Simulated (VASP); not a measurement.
Computed with HSE06 screened hybrid, VASP's PBE PAW potentials (set 64) (plane waves; VASP 6.6.1).

VASP input:

KPOINTS:
```
Automatic mesh
0
Gamma
1 1 1
0 0 0
```

### POSCAR
```
Ga35N36
21.1125680
  0.2305886187  -0.3993911976   0.0000000000
  0.2305886187   0.3993911976   0.0000000000
  0.0000000000   0.0000000000   0.4999999991
Ga N
35 36
Cartesian
  0.0768795345  -0.0442731657   0.1247164596
  0.0764677744   0.0442234917   0.4998732428
  0.0765451549  -0.0445303546   0.3752194896
  0.0770741135   0.0436257526   0.2504079678
  0.1536791978   0.0888085953   0.1245437011
  0.1535822247   0.1778422635   0.4998460523
  0.1520692870   0.0896045228   0.3749619534
  0.1543646139   0.1776316891   0.2504240046
  0.2304550590   0.2218440251   0.1247165653
  0.2305656284   0.3106378981   0.0002286128
  0.2304321447   0.2219726760   0.3752360137
  0.2304515245   0.3106788214   0.2497981153
  0.1535507515  -0.1773686211   0.1250624271
  0.1533656929  -0.0890070508   0.4998946256
  0.1536534612  -0.1776159190   0.3749470619
  0.1530849138  -0.0879921348   0.2504785743
  0.2304881547  -0.0441887109   0.1245917396
  0.2305058806   0.0443950752   0.4993222782
  0.2304585399  -0.0461999369   0.3750977639
  0.3073286893   0.0887919220   0.1245350953
  0.3074101767   0.1778525588   0.4998649924
  0.3088963351   0.0895788124   0.3749849416
  0.3064252809   0.1776150849   0.2503945141
  0.2305444619  -0.3106777202   0.1250198215
  0.2305190510  -0.2218782921   0.0002191328
  0.2304719693  -0.3105944908   0.3749436143
  0.2304596785  -0.2218130257   0.2497153906
  0.3074420054  -0.1773405300   0.1250554960
  0.3076504041  -0.0889493890   0.4998381637
  0.3071612734  -0.1776238347   0.3749662290
  0.3077742548  -0.0878950956   0.2504605216
  0.3841546963  -0.0442655173   0.1247320284
  0.3845687780   0.0442464249   0.4998454491
  0.3843323415  -0.0444959225   0.3752373951
  0.3838267506   0.0436922568   0.2503590534
  0.0765650476  -0.0444531436   0.2190620504
  0.0766396034   0.0442243638   0.0936537196
  0.0766620622  -0.0444814915   0.4690952589
  0.0764277609   0.0440974076   0.3443076948
  0.1463316525   0.0929841150   0.2163164215
  0.1536709376   0.1778167797   0.0936344864
  0.1532255915   0.0889956816   0.4696431113
  0.1535734162   0.1778277214   0.3443300103
  0.2304277337   0.2221332878   0.2190768310
  0.2305179617   0.3106888779   0.0942785711
  0.2304982364   0.2220245839   0.4690886819
  0.2304439585   0.3105607473   0.3439505372
  0.1534529817  -0.1773786950   0.2193111315
  0.1534126603  -0.0887470489   0.0936585151
  0.1537869890  -0.1776242570   0.4689876194
  0.1532333149  -0.0889536551   0.3443700207
  0.2304111928  -0.0525196457   0.2164085652
  0.2304979637   0.0444856635   0.0938221448
  0.2304997453  -0.0448639904   0.4697350813
  0.2304932543   0.0443309523   0.3575961804
  0.3145840672   0.0929725992   0.2162952161
  0.3072872882   0.1778400020   0.0936764471
  0.3078201521   0.0890022868   0.4696886774
  0.3072514951   0.1778171502   0.3442925747
  0.2304631278  -0.3106884199   0.2192907507
  0.2305031519  -0.2217963621   0.0944158305
  0.2305307044  -0.3104873961   0.4689822145
  0.2304279742  -0.2219454947   0.3439374192
  0.3074429452  -0.1773194184   0.2193141433
  0.3075712453  -0.0887179094   0.0936678256
  0.3072218188  -0.1775812377   0.4689847257
  0.3076516519  -0.0889425174   0.3443786250
  0.3843895370  -0.0444501919   0.2190790223
  0.3844220576   0.0442691109   0.0936468468
  0.3843998529  -0.0444653041   0.4690816648
  0.3844978111   0.0441108859   0.3442953585
```

INCAR:
```
SYSTEM = Ga35N36
PREC = Normal
ENCUT = 400
EDIFF = 1E-5
NELM = 50
ALGO = Normal
LREAL = Auto
LASPH = .TRUE.
ISMEAR = 0
SIGMA = 0.05
GGA = PE
LMAXMIX = 4
LWAVE = .FALSE.
LCHARG = .FALSE.
NELMIN = 4
ISYM = 0
ISPIN = 2
NUPDOWN = 1
MAGMOM = 71*0.0141
LORBIT = 10
HFSCREEN = 0.2
AEXX = 0.25
LHFCALC = .TRUE.
PRECFOCK = Fast
ISIF = 0
```

POTCAR, in this order: Ga N (PBE.64 set). Program: vasp_gam. Read from the step before: WAVECAR.

Output

**OUTCAR**
```
 ion  position               nearest neighbor table
   1  0.222  0.111  0.249-  37 1.98  49 1.98  45 1.98  36 1.99  10 3.23   2 3.23  14 3.23   4 3.24
                            16 3.24  12 3.24  13 3.24  17 3.24  24 3.24   5 3.24  32 3.25   9 3.25
   2  0.110  0.221  1.000-  37 1.98  62 1.98  42 1.98  38 1.98   7 3.23   3 3.23   1 3.23  33 3.23
                            26 3.23   5 3.24  24 3.24  10 3.24  25 3.25  14 3.25  18 3.25   6 3.26
   3  0.222  0.110  0.750-  51 1.98  39 1.98  38 1.98  47 1.98  16 3.22   4 3.23   2 3.23  14 3.23
                            10 3.23  34 3.24  11 3.24  12 3.24  26 3.25  15 3.25  19 3.25   7 3.25
   4  0.113  0.222  0.501-  40 1.93  36 1.97  39 1.98  60 2.00  16 3.21   7 3.22   3 3.23  12 3.23
                            26 3.24   1 3.24  24 3.25   5 3.25  35 3.26  27 3.26   8 3.27
   5  0.222  0.444  0.249-  40 1.95  53 1.98  37 1.99  41 1.99   6 3.23   2 3.24  18 3.24  17 3.24
                             9 3.24  20 3.24   1 3.24  24 3.25  28 3.25   8 3.25   4 3.25
   6  0.110  0.556  1.000-  41 1.98  42 1.98  66 1.98  46 1.98  11 3.23   7 3.23  29 3.23   9 3.23
                            30 3.23   5 3.23  28 3.24  10 3.24  25 3.24  21 3.25  18 3.25   2 3.26
   7  0.218  0.442  0.750-  55 1.95  43 1.97  39 1.97  42 2.00  26 3.21  30 3.21   4 3.22   8 3.22
                             2 3.23   6 3.23  18 3.25  11 3.25   3 3.25  19 3.31  22 3.31
   8  0.112  0.557  0.501-  40 1.93  44 1.97  43 1.98  64 2.00  23 3.21   7 3.22  11 3.22  12 3.24
                            30 3.24   9 3.24  28 3.25   5 3.25  27 3.26  31 3.26   4 3.27
   9  0.222  0.777  0.249-  41 1.98  57 1.98  45 1.98  44 1.99  10 3.23   6 3.23  21 3.23  23 3.24
                            12 3.24   8 3.24   5 3.24  28 3.24  20 3.24  13 3.24  32 3.25   1 3.25
  10  0.111  0.889  0.000-  38 1.98  46 1.98  70 1.98  45 1.99   9 3.23   1 3.23  32 3.23   3 3.23
                            34 3.24  11 3.24  14 3.24   2 3.24  21 3.24  33 3.24   6 3.24  29 3.24
  11  0.222  0.778  0.750-  46 1.98  59 1.98  43 1.98  47 1.98  23 3.22   8 3.22   6 3.23  21 3.23
                            10 3.24   3 3.24  34 3.24  12 3.24  15 3.25   7 3.25  30 3.25  22 3.25
  12  0.111  0.889  0.500-  68 1.98  44 1.98  36 1.98  47 1.99   4 3.23  16 3.23  23 3.24   8 3.24
                            31 3.24  35 3.24  32 3.24   9 3.24   1 3.24   3 3.24  34 3.24  11 3.24
...
```

### OSZICAR
```
       N       E                     dE             d eps       ncg     rms          rms(c)
DAV:   1    -0.517229884752E+03   -0.51723E+03   -0.23205E+01   730   0.125E+01    0.962E+00
DAV:   2    -0.517453652818E+03   -0.22377E+00   -0.95408E-01   832   0.197E+00    0.651E+00
DAV:   3    -0.517417528311E+03    0.36125E-01   -0.14610E-01   808   0.931E-01    0.383E+00
DAV:   4    -0.517397188541E+03    0.20340E-01   -0.25758E-02   808   0.346E-01    0.220E+00
DAV:   5    -0.517389253720E+03    0.79348E-02   -0.81236E-03   816   0.193E-01    0.122E+00
DAV:   6    -0.517386612983E+03    0.26407E-02   -0.17521E-03   808   0.103E-01    0.685E-01
DAV:   7    -0.517385627482E+03    0.98550E-03   -0.56768E-04   837   0.744E-02    0.382E-01
DAV:   8    -0.517385327341E+03    0.30014E-03   -0.36909E-04   896   0.532E-02    0.209E-01
DAV:   9    -0.517385240689E+03    0.86652E-04   -0.11795E-04   872   0.295E-02    0.116E-01
DAV:  10    -0.517385210980E+03    0.29710E-04   -0.28870E-05   589   0.161E-02    0.639E-02
DAV:  11    -0.517385203486E+03    0.74937E-05   -0.13492E-05   533   0.986E-03
   1 F= -.51738520E+03 E0= -.51738520E+03  d E =-.255026E-11  mag=     1.0000
```

**OUTCAR**
```
------------------------ aborting loop because EDIFF is reached ----------------------------------------
  volume of cell :      866.68
      direct lattice vectors                 reciprocal lattice vectors
     4.868317893 -8.432173817  0.000000000     0.102704879 -0.059296690  0.000000000
     4.868317893  8.432173817  0.000000000     0.102704879  0.059296690  0.000000000
     0.000000000  0.000000000 10.556283981     0.000000000  0.000000000  0.094730305
  FREE ENERGIE OF THE ION-ELECTRON SYSTEM (eV)
  ---------------------------------------------------
  free  energy   TOTEN  =      -517.3852034859 eV

  energy  without entropy=     -517.3852034859  energy(sigma->0) =     -517.38520349

  exchange ACFDT corr.  =         0.00000000  see jH, gK, PRB 81, 115126

 total charge

# of ion       s       p       d       tot
------------------------------------------
    1        1.011   1.397   0.384   2.792
    2        1.013   1.404   0.387   2.805
    3        1.012   1.403   0.387   2.802
    4        1.021   1.426   0.393   2.840
    5        1.013   1.412   0.389   2.813
    6        1.013   1.405   0.388   2.805
    7        1.016   1.426   0.392   2.835
    8        1.021   1.427   0.393   2.841
    9        1.011   1.397   0.384   2.791
   10        1.012   1.399   0.385   2.796
   11        1.012   1.403   0.387   2.801
   12        1.014   1.404   0.388   2.807
   13        1.009   1.388   0.381   2.778
   14        1.013   1.405   0.388   2.805
   15        1.012   1.402   0.387   2.801
   16        1.021   1.426   0.393   2.840
   17        1.012   1.411   0.388   2.811
   18        1.008   1.386   0.381   2.775
   19        1.017   1.426   0.392   2.835
   20        1.013   1.412   0.389   2.813
   21        1.013   1.405   0.388   2.805
   22        1.017   1.426   0.392   2.835
   23        1.021   1.426   0.393   2.840
   24        1.009   1.388   0.380   2.777
   25        1.010   1.395   0.383   2.789
   26        1.012   1.402   0.387   2.801
   27        1.008   1.389   0.380   2.777
   28        1.009   1.388   0.381   2.778
   29        1.013   1.404   0.387   2.805
   30        1.012   1.402   0.387   2.802
   31        1.021   1.425   0.392   2.839
   32        1.011   1.396   0.383   2.790
   33        1.013   1.405   0.388   2.805
   34        1.012   1.403   0.387   2.802
   35        1.021   1.427   0.393   2.841
   36        1.225   2.461   0.000   3.686
   37        1.226   2.458   0.000   3.684
   38        1.225   2.461   0.000   3.686
   39        1.225   2.462   0.000   3.687
   40        1.259   2.351   0.000   3.609
   41        1.226   2.458   0.000   3.684
   42        1.227   2.454   0.000   3.681
   43        1.225   2.462   0.000   3.687
   44        1.225   2.461   0.000   3.686
   45        1.225   2.459   0.000   3.684
   46        1.225   2.461   0.000   3.686
   47        1.225   2.458   0.000   3.683
   48        1.236   2.432   0.000   3.668
   49        1.226   2.458   0.000   3.684
   50        1.225   2.460   0.000   3.685
   51        1.225   2.462   0.000   3.687
   52        1.259   2.350   0.000   3.609
   53        1.226   2.451   0.000   3.677
   54        1.227   2.454   0.000   3.681
   55        1.268   2.335   0.000   3.603
   56        1.259   2.351   0.000   3.610
   57        1.226   2.458   0.000   3.683
   58        1.227   2.454   0.000   3.681
   59        1.225   2.462   0.000   3.687
   60        1.236   2.433   0.000   3.669
   61        1.225   2.457   0.000   3.682
   62        1.225   2.460   0.000   3.685
   63        1.225   2.458   0.000   3.683
   64        1.236   2.432   0.000   3.668
   65        1.226   2.457   0.000   3.683
   66        1.225   2.460   0.000   3.685
   67        1.225   2.462   0.000   3.687
   68        1.225   2.461   0.000   3.686
   69        1.226   2.458   0.000   3.683
   70        1.225   2.460   0.000   3.686
   71        1.225   2.462   0.000   3.687
--------------------------------------------------
tot         79.770 137.230  13.557 230.557

 magnetization (x)

# of ion       s       p       d       tot
------------------------------------------
    1        0.000   0.000  -0.000  -0.000
    2       -0.000  -0.001  -0.001  -0.002
    3       -0.000  -0.000  -0.000  -0.001
    4       -0.008  -0.009   0.011  -0.007
    5       -0.005  -0.011   0.008  -0.009
    6       -0.000  -0.001  -0.001  -0.002
    7        0.007   0.015  -0.010   0.012
    8       -0.008  -0.009   0.011  -0.007
    9        0.000   0.000  -0.000  -0.000
   10       -0.000  -0.000   0.000  -0.000
   11       -0.000  -0.000  -0.000  -0.001
   12       -0.000  -0.001  -0.000  -0.002
   13       -0.001  -0.002  -0.000  -0.002
   14       -0.000  -0.001  -0.001  -0.002
...
```
(Selected blocks of OUTCAR.)

The supercell is sampled at Γ alone, which is coarse: total energies, pressure and levels can be off, energies of defects by several tenths of an eV.

The cell is a supercell with a defect, built from GaN (wurtzite): vac_Ga, a neutral gallium vacancy. NUPDOWN holds the total moment at 1 μB, so this is a low-spin state, with the moment on one nitrogen next to the vacancy opposed to those on the other three. The vacancy leaves three holes, and the high-spin state with all three parallel (3 μB) can lie lower, so this energy shouldn't be taken for the ground state's. The cell's shape comes from a PBE relaxation.
